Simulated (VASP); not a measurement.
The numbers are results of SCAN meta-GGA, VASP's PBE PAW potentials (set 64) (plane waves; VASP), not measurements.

VASP input:

INCAR:
```
SYSTEM = MgSe
LCHARG = F
LWAVE = F
EDIFF = 1E-7   ! SCF stop (eV)
ALGO = Normal   ! blocked Davidson
NELM = 100   ! most electronic steps
LREAL = F   ! projection in real space or not
LMAXMIX = 4
ENCUT = 520
ISMEAR = 0
ISIF = 2   ! forces and stress, cell fixed
LASPH = T
METAGGA = SCAN
LMIXTAU = T
SIGMA = 0.05
PREC = Accurate
```

File KPOINTS:
```
Automatic mesh
0
Gamma
 8 8 8
0 0 0
```

File POSCAR:
```
MgSe
1
    0.0000000000     2.7273851360     2.7273851360
    2.7273851360     0.0000000000     2.7273851360
    2.7273851360     2.7273851360     0.0000000000
Mg Se
1 1
Direct
  1.0000000000   1.0000000000   0.0000000000
  0.5000000000   0.5000000000   0.5000000000
```

POTCAR, in this order: Mg Se (PBE.64 set). Program: vasp_std.

What VASP printed:

**OUTCAR**
```
 ion  position               nearest neighbor table
   1  0.000  0.000  0.000-   2 2.73   2 2.73   2 2.73   2 2.73   2 2.73   2 2.73
   2  0.500  0.500  0.500-   1 2.73   1 2.73   1 2.73   1 2.73   1 2.73   1 2.73
  LATTYP: Found a face centered cubic cell.
 ALAT       =     5.4547702720
 Subroutine PRICEL returns:
 Original cell was already a primitive cell.
 Subroutine GETGRP returns: Found 48 space group operations
The static configuration has the point symmetry O_h .
The dynamic configuration has the point symmetry O_h .
 Subroutine INISYM returns: Found 48 space group operations
 Subroutine IBZKPT returns following result:
 Found     29 irreducible k-points:

 Following reciprocal coordinates:
            Coordinates               Weight
  0.000000  0.000000  0.000000      1.000000
  0.125000  0.000000  0.000000      8.000000
  0.250000  0.000000  0.000000      8.000000
  0.375000  0.000000  0.000000      8.000000
  0.500000  0.000000  0.000000      4.000000
  0.125000  0.125000  0.000000      6.000000
  0.250000  0.125000  0.000000     24.000000
  0.375000  0.125000  0.000000     24.000000
  0.500000  0.125000  0.000000     24.000000
...
```

OSZICAR:
```
       N       E                     dE             d eps       ncg     rms          rms(c)
DAV:   1     0.669565466644E+01    0.66957E+01   -0.36388E+03   464   0.826E+02
DAV:   2    -0.280840877621E+02   -0.34780E+02   -0.33516E+02   568   0.106E+02
DAV:   3    -0.293154227208E+02   -0.12313E+01   -0.12313E+01   560   0.284E+01
DAV:   4    -0.293202196552E+02   -0.47969E-02   -0.47969E-02   728   0.207E+00
DAV:   5    -0.293202223543E+02   -0.26991E-05   -0.26991E-05   568   0.430E-02    0.311E+00
DAV:   6    -0.276068184150E+02    0.17134E+01   -0.95452E-01   544   0.724E+00    0.214E+00
DAV:   7    -0.277123115211E+02   -0.10549E+00   -0.30455E-01   464   0.682E+00    0.935E-01
DAV:   8    -0.278517748364E+02   -0.13946E+00   -0.30535E-01   488   0.500E+00    0.633E-01
DAV:   9    -0.278139032617E+02    0.37872E-01   -0.10591E-01   464   0.387E+00    0.323E-01
DAV:  10    -0.279068651704E+02   -0.92962E-01   -0.44216E-02   464   0.245E+00    0.943E-02
DAV:  11    -0.279096755321E+02   -0.28104E-02   -0.75660E-03   480   0.152E+00    0.622E-02
DAV:  12    -0.279119161231E+02   -0.22406E-02   -0.52072E-03   464   0.116E+00    0.349E-02
DAV:  13    -0.279120398297E+02   -0.12371E-03   -0.10376E-03   464   0.499E-01    0.240E-02
DAV:  14    -0.279117034215E+02    0.33641E-03   -0.21364E-04   480   0.208E-01    0.100E-02
DAV:  15    -0.279116993902E+02    0.40313E-05   -0.68098E-06   632   0.351E-02    0.470E-03
DAV:  16    -0.279116953962E+02    0.39939E-05   -0.11990E-06   504   0.169E-02    0.115E-03
DAV:  17    -0.279116975670E+02   -0.21708E-05   -0.81950E-07   472   0.151E-02    0.471E-04
DAV:  18    -0.279116985262E+02   -0.95922E-06   -0.95494E-08   480   0.575E-03    0.364E-04
DAV:  19    -0.279116977984E+02    0.72784E-06   -0.35735E-08   448   0.335E-03    0.915E-05
DAV:  20    -0.279116983268E+02   -0.52840E-06   -0.11134E-08   256   0.159E-03    0.483E-05
DAV:  21    -0.279116982865E+02    0.40313E-07   -0.42862E-10   256   0.273E-04
   1 F= -.27911698E+02 E0= -.27911698E+02  d E =-.232876E-18
```

OUTCAR:
```
------------------------ aborting loop because EDIFF is reached ----------------------------------------
  FORCE on cell =-STRESS in cart. coord.  units (eV):
  Direction    XX          YY          ZZ          XY          YZ          ZX
  --------------------------------------------------------------------------------------
  Total        0.0089494      0.0089494      0.0089494     -0.0000000     -0.0000000      0.0000000
  in kB        0.3533730      0.3533730      0.3533730     -0.0000000     -0.0000000      0.0000000
  external PRESSURE =       0.3533730 kB  Pullay stress =       0.0000000 kB
  volume of cell :       40.58
      direct lattice vectors                 reciprocal lattice vectors
     0.000000000  2.727385136  2.727385136    -0.183325777  0.183325777  0.183325777
     2.727385136  0.000000000  2.727385136     0.183325777 -0.183325777  0.183325777
     2.727385136  2.727385136  0.000000000     0.183325777  0.183325777 -0.183325777
 POSITION                                       TOTAL-FORCE (eV/Angst)
 -----------------------------------------------------------------------------------
      0.00000      0.00000      0.00000        -0.000000     -0.000000      0.000000
      2.72739      2.72739      2.72739         0.000000      0.000000      0.000000
 -----------------------------------------------------------------------------------
    total drift:                               -0.000000     -0.000000      0.000000
  FREE ENERGIE OF THE ION-ELECTRON SYSTEM (eV)
  ---------------------------------------------------
  free  energy   TOTEN  =       -27.9116982865 eV

  energy  without entropy=      -27.9116982865  energy(sigma->0) =      -27.91169829
```
(Selected blocks of OUTCAR.)

The compound is MgSe in the rock salt structure. It was relaxed first.
